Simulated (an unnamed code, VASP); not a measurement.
# Zr2MoCS2O2 (an interface model) in VASP and in the unnamed code

Contents of INCAR:

```
ALGO = Fast
DIPOL = 0.5 0.5 0.520
EDIFF = 1E-6
ENCUT = 520
GGA = PS
IDIPOL = 3
ISIF = 2
ISMEAR = 0
LASPH = True
LCHARG = False
LDIPOL = True
LREAL = False
LWAVE = False
NBANDS = 43
NELM = 100
PREC = Accurate
SIGMA = 0.04
```

The input KPOINTS:

```
k-points
0
Gamma
  12 12 1
```

The input POSCAR:

```
Zr2MoCS2O2
1.0
    3.2341236235      0.0000000000      0.0000000000
   -1.6170618117      2.8008332169      0.0000000000
    0.0000000000      0.0000000000     25.9200000000
S Mo O Zr C
2 1 2 2 1
Direct
    0.6666666667      0.3333333333      0.2984396365
    0.6666666667      0.3333333333      0.4169642850
    0.3333333333      0.6666666667      0.3577309204
    0.0000000000      0.0000000000      0.5265353359
    0.3333333333      0.6666666667      0.7075373094
    0.3333333333      0.6666666667      0.5627264024
    0.0000000000      0.0000000000      0.6712512580
    0.6666666667      0.3333333333      0.6169938647
```

Input for the unnamed code:

```yaml
crystal:
  lattice:
    - [3.2341236235, 0.0, 0.0]
    - [-1.6170618117, 2.8008332169, 0.0]
    - [0.0, 0.0, 25.92]
  atoms:
    - { symbol: S, position: [0.6666666667, 0.3333333333, 0.2984396365] }
    - { symbol: Mo, position: [0.3333333333, 0.6666666667, 0.3577309204] }
    - { symbol: S, position: [0.6666666667, 0.3333333333, 0.416964285] }
    - { symbol: O, position: [0.0, 0.0, 0.5265353359] }
    - { symbol: Zr, position: [0.3333333333, 0.6666666667, 0.5627264024] }
    - { symbol: C, position: [0.6666666667, 0.3333333333, 0.6169938647] }
    - { symbol: Zr, position: [0.0, 0.0, 0.671251258] }
    - { symbol: O, position: [0.3333333333, 0.6666666667, 0.7075373094] }
basis:
  ecutwfc: 420
kpoints:
  mp_grid: { grid: [12, 12, 1] }
hamiltonian:
  xc: pbesol
  pseudopotentials: { kind: paw, paw: { folder: soft_1 } }
scf:
  occupations: { method: gaussian, width: 0.04 }
  n_extra_bands: 8
  max_iter: 160
output:
  forces: true
  eigenvalues: true
efield:
  axis: 3
  dipole_correction: true
```

Alike in both runs: task single point; functional PBEsol; k mesh 12 × 12 × 1; occupations gaussian, width 0.04 eV; no spin polarisation.

|  | VASP | unnamed code |
| --- | --- | --- |
| version | VASP 6.6.1 | unnamed code |
| potentials or method | VASP PAW PBE potentials, release 64 (S, Mo_sv, O, Zr_sv, C) | scalar-relativistic, plane waves, PAW |
| plane-wave cutoff (eV) | 520 | 420 |
| valence electrons in the cell | 66 | 66 |

|  | VASP | unnamed code | unnamed code less VASP |
| --- | --- | --- | --- |
| gap on the k mesh at the Fermi level (eV) | 0.77 | 0.77 | +0.001 |
| least direct gap on the mesh (eV) | 1.49 | 1.49 | -0.004 |
| rms of the force components (eV/Å) | 0.084 | 0.083 | -0.0010 |

With one functional, cell and mesh, what is left measures potentials, basis and numerics. The unnamed code warned: «pseudo_functional_mismatch».

Caveats: the PAW data sets were made with another functional, which shifts forces and pressure a little (VASP).

Cost of the runs:

|  | VASP | unnamed code |
| --- | --- | --- |
| wall time | not given | 21 s |
| run on | 1 core | 2 threads |
| processor | AMD EPYC 7R13 (Zen 3) | Intel Xeon Platinum 8259CL (Skylake/Cascade Lake) |
| launch command | `mpirun -np 1 vasp_std > vasp.out` | `dft run input.yaml --threads 2 --pin off --max-ram 5120MiB --backend cpu --events-out ev --progress --plain --runs-dir out` |

Each run was timed once on a shared host, so it is rough. A time includes anything else that the run computed. The unnamed code was a development build. These times show the scale of the cost.
